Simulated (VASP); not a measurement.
**Li$_{3}$Bi in VASP 6.6.1, single-point calculation**

INCAR

```
LCHARG = .FALSE.
PREC = Accurate
ENCUT = 520
GGA = PE
ISIF = 2
LWAVE = .FALSE.
IBRION = -1
NELM = 52
ISMEAR = 0
SIGMA = 0.2
NBANDS = 20
NSW = 0
LREAL = .FALSE.
LASPH = .TRUE.
EDIFF = 1E-7
```

KPOINTS

```
KPOINTS created by Atomic Simulation Environment
0
Gamma
6 6 6
0 0 0
```

POSCAR

```
Li Bi
 1.0000000000000000
    -0.0335069462000000    3.3171876702000000    3.3171876702000000
     3.3171876702000000   -0.0335069462000000    3.3171876702000000
     3.3171876702000000    3.3171876702000000   -0.0335069462000000
 Li  Bi
   3   1
Cartesian
  1.6502170985500000  1.6502170985500000  1.6502170985500000
  4.9506512956500011  4.9506512956500011  4.9506512956500002
  3.3004341971000000  3.3004341971000000  3.3004341971000000
  0.0000000000000000  0.0000000000000000  0.0000000000000000
```

The recommended PBE PAW datasets give the neutral cell 24 valence electrons.

Command

```
mpirun -np 1 vasp_std
```

Q: How does this run end, and what does it give?

A: It converged. Results: gap between bands v and c on the k mesh 0.34 eV; least direct gap on the k mesh 1.00 eV; pressure 0.6 GPa. Band v is the last that the valence electrons fill when counted band by band, and c is the next.

OSZICAR

```
N       E                     dE             d eps       ncg     rms          rms(c)
DAV:   1     0.193163526071E+03    0.19316E+03   -0.11671E+04  1280   0.132E+03
DAV:   2     0.103425911447E+02   -0.18282E+03   -0.17859E+03  1336   0.362E+02
DAV:   3    -0.971027327541E+01   -0.20053E+02   -0.19907E+02  2244   0.976E+01
DAV:   4    -0.117512789065E+02   -0.20410E+01   -0.20264E+01  1852   0.262E+01
DAV:   5    -0.118663487422E+02   -0.11507E+00   -0.11504E+00  1992   0.566E+00    0.199E+00
DAV:   6    -0.118027958727E+02    0.63553E-01   -0.60565E-02  2088   0.294E+00    0.104E+00
DAV:   7    -0.117765853779E+02    0.26210E-01   -0.58968E-02  1864   0.232E+00    0.217E-01
DAV:   8    -0.117774483897E+02   -0.86301E-03   -0.85143E-03  1988   0.522E-01    0.758E-02
DAV:   9    -0.117774891878E+02   -0.40798E-04   -0.33624E-04  1820   0.100E-01    0.371E-02
DAV:  10    -0.117774923427E+02   -0.31548E-05   -0.31425E-05  2000   0.523E-02    0.119E-02
DAV:  11    -0.117774915222E+02    0.82046E-06   -0.37083E-06  2024   0.134E-02    0.121E-03
DAV:  12    -0.117774912551E+02    0.26715E-06   -0.32501E-07  1604   0.454E-03    0.742E-04
DAV:  13    -0.117774912147E+02    0.40343E-07   -0.14028E-08   984   0.930E-04
   1 F= -.11777491E+02 E0= -.11776784E+02  d E =-.141382E-02
```

On sound settings PBE gives a gap of 0.33 eV on its mesh and a pressure of 0.6 GPa for the intended cell.

The VASP run behind this (4 atoms in its input) took 39 s (wall time) on one MPI rank of Intel Xeon Platinum 8488C. The host was shared, so the time is rough.
